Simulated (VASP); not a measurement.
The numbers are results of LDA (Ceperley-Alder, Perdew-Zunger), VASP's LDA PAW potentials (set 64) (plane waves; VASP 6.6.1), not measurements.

Input for VASP

POSCAR:
```
TaS2
1
    1.6688150000     0.9634910000     6.3284130000
   -1.6688150000     0.9634910000     6.3284130000
    0.0000000000    -1.9269820000     6.3284130000
Ta S
1 2
Direct
  0.8332500000   0.8332500000   0.8332500000
  0.4181970000   0.4181970000   0.4181970000
  0.5815570000   0.5815570000   0.5815570000
```

INCAR:
```
PREC = Accurate
LREAL = F   # projection in real space or not
ISIF = 2
ISMEAR = -1
ALGO = Normal   # blocked Davidson
SYSTEM = TaS2
LCHARG = F
SIGMA = 0.05   # width (eV)
LWAVE = F
NELM = 100
LASPH = T   # aspherical one-centre terms
ENCUT = 300   # plane-wave cut-off (eV)
LMAXMIX = 6   # l cut-off of mixed one-centre charges
EDIFF = 1E-6
```

File KPOINTS:
```
K-points
0
gamma
  3 3 3
```

POTCAR, in this order: Ta_pv S (LDA.64 set). Program: vasp_std.

The resulting files:

**OUTCAR**
```
 ion  position               nearest neighbor table
   1  0.833  0.833  0.833-   3 2.47   3 2.47   3 2.47   2 2.47   2 2.47   2 2.47
   2  0.418  0.418  0.418-   1 2.47   1 2.47   1 2.47
   3  0.582  0.582  0.582-   1 2.47   1 2.47   1 2.47
  LATTYP: Found a trigonal (rhomboedric) cell.
 ALAT       =     6.6152905839
 COS(alpha) =     0.8727233694
 Subroutine PRICEL returns:
 Original cell was already a primitive cell.
 Subroutine GETGRP returns: Found  6 space group operations
The static configuration has the point symmetry C_3v.
The dynamic configuration has the point symmetry C_3v.
 Subroutine INISYM returns: Found  6 space group operations
 Subroutine IBZKPT returns following result:
 Found      6 irreducible k-points:

 Following reciprocal coordinates:
            Coordinates               Weight
  0.000000  0.000000  0.000000      1.000000
  0.333333  0.000000  0.000000      6.000000
  0.333333  0.333333  0.000000      6.000000
 -0.333333  0.333333  0.000000      6.000000
  0.333333  0.333333  0.333333      2.000000
 -0.333333  0.333333  0.333333      6.000000
   k-points           NKPTS =      6   k-points in BZ     NKDIM =      6   number of bands    NBANDS=     15
   number of dos      NEDOS =    301   number of ions     NIONS =      3
   total plane-waves  NPLWV =  64000
   dimension x,y,z NGX =    40 NGY =   40 NGZ =   40
   dimension x,y,z NGXF=    80 NGYF=   80 NGZF=   80
   ions per type =               1   2
   PREC   = accura    normal or accurate (medium, high low for compatibility)
   ISTART =      0    job   : 0-new  1-cont  2-samecut
   ICHARG =      2    charge: 1-file 2-atom 10-const
   ISPIN  =      1    spin polarized calculation?
   LNONCOLLINEAR =      F non collinear calculations
   LSORBIT =      F    spin-orbit coupling
   INIWAV =      1    electr: 0-lowe 1-rand  2-diag
   ENCUT  =  300.0 eV  22.05 Ry    4.70 a.u.   9.34  9.34  9.34*2*pi/ulx,y,z
   NELM   =    100;   NELMIN=  2; NELMDL= -5     # of ELM steps
   EDIFF  = 0.1E-05   stopping-criterion for ELM
   LREAL  =      F    real-space projection
   NLSPLINE    = F    spline interpolate recip. space projectors
   LMAXMIX     =    6 max onsite mixed and CHGCAR
   VOSKOWN=      0    Vosko Wilk Nusair interpolation
   EDIFFG = 0.1E-04   stopping-criterion for IOM
   NSW    =      0    number of steps for IOM
   NBLOCK =      1;   KBLOCK =      1    inner block; outer block
   IBRION =     -1    ionic relax: 0-MD 1-quasi-New 2-CG
   NFREE  =      0    steps in history (QN), initial steepest desc. (CG)
   ISIF   =      2    stress and relaxation
   ISYM   =      2    0-nonsym 1-usesym 2-fastsym
   TEIN   =    0.0    initial temperature
   TEBEG  =    0.0;   TEEND  =   0.0 temperature during run
   SMASS  =  -3.00    Nose mass-parameter (am)
   PSTRESS=    0.0 pullay stress
   NELECT =      23.0000    total number of electrons
   EFERMI =   0.00;   METHOD = LEGACY
   ISMEAR =    -1;   SIGMA  =   0.05  broadening in eV -4-tet -1-fermi 0-gaus
   IALGO  =     38    algorithm
   LDIAG  =      T    sub-space diagonalisation (order eigenvalues)
   IMIX   =      4    mixing-type and parameters
     AMIX     =   0.40;   BMIX     =  1.00
     AMIX_MAG =   1.60;   BMIX_MAG =  1.00
     AMIN     =   0.10
   GGA     = CA    functional components
   VOSKOWN =     0    Vosko Wilk Nusair interpolation
   LHFCALC =     F    Hartree Fock is set to
   LHFONE  =     F    Hartree Fock one center treatment
   AEXX    =    0.0000 exact exchange contribution
   IVDW    =     0    specifies the selected vdW correction
   LEPSILON=     F    determine dielectric tensor
   LRPA    =     F    only Hartree local field effects (RPA)
  energy-cutoff  :      300.00
  volume of cell :       61.05
      direct lattice vectors                 reciprocal lattice vectors
...
```

OSZICAR:
```
       N       E                     dE             d eps       ncg     rms          rms(c)
DAV:   1     0.109206961150E+03    0.10921E+03   -0.92901E+03   180   0.916E+02
DAV:   2    -0.225589863267E+02   -0.13177E+03   -0.13039E+03   236   0.263E+02
DAV:   3    -0.270356162760E+02   -0.44766E+01   -0.44686E+01   229   0.505E+01
DAV:   4    -0.270925876891E+02   -0.56971E-01   -0.56945E-01   259   0.577E+00
DAV:   5    -0.270935265450E+02   -0.93886E-03   -0.93870E-03   222   0.715E-01    0.200E+01
DAV:   6    -0.256867700649E+02    0.14068E+01   -0.76179E+00   229   0.172E+01    0.106E+01
DAV:   7    -0.255571375725E+02    0.12963E+00   -0.10642E+00   215   0.574E+00    0.447E+00
DAV:   8    -0.255230169808E+02    0.34121E-01   -0.21378E-01   244   0.307E+00    0.689E-01
DAV:   9    -0.255207980583E+02    0.22189E-02   -0.92534E-03   244   0.717E-01    0.268E-01
DAV:  10    -0.255205459484E+02    0.25211E-03   -0.25065E-03   215   0.344E-01    0.591E-02
DAV:  11    -0.255205477946E+02   -0.18462E-05   -0.23789E-04   194   0.104E-01    0.443E-02
DAV:  12    -0.255205524074E+02   -0.46128E-05   -0.34889E-05   280   0.469E-02    0.233E-02
DAV:  13    -0.255205497081E+02    0.26993E-05   -0.16563E-05   230   0.257E-02    0.260E-03
DAV:  14    -0.255205496870E+02    0.21080E-07   -0.83498E-07   118   0.656E-03
   1 F= -.25520550E+02 E0= -.25502206E+02  d E =-.366868E-01
```

File OUTCAR:
```
------------------------ aborting loop because EDIFF is reached ----------------------------------------
  FORCE on cell =-STRESS in cart. coord.  units (eV):
  Direction    XX          YY          ZZ          XY          YZ          ZX
  --------------------------------------------------------------------------------------
  Total       -2.1206316     -2.1206326     -2.0481223      0.0000000      0.0000000      0.0000000
  in kB      -55.6511183    -55.6511426    -53.7482772      0.0000000      0.0000000      0.0000000
  external PRESSURE =     -55.0168460 kB  Pullay stress =       0.0000000 kB
  volume of cell :       61.05
      direct lattice vectors                 reciprocal lattice vectors
     1.668815000  0.963491000  6.328413000     0.299613798  0.172982069  0.052672500
    -1.668815000  0.963491000  6.328413000    -0.299613798  0.172982069  0.052672500
     0.000000000 -1.926982000  6.328413000     0.000000000 -0.345964138  0.052672500
  FREE ENERGIE OF THE ION-ELECTRON SYSTEM (eV)
  ---------------------------------------------------
  free  energy   TOTEN  =       -25.5205496870 eV

  energy  without entropy=      -25.4838629266  energy(sigma->0) =      -25.50220631
```
(Selected blocks of OUTCAR.)

At this cut-off the stress carries a Pulay error, which pulls relaxed volumes low.

The structure comes from a computed database's TaS2 entry (R3m); how it stands against other phases isn't given here. The cell was not relaxed at this level. The k-mesh is coarse (spacing up to 0.73 per Å, 2π included), so the numbers may not be converged in it. The run is one of a series of settings (KPOINTS 3×3×3 Γ-centred mesh against the base run), some of them coarse on purpose. The electron count is odd and the run is not spin-polarised, which forces a metal.
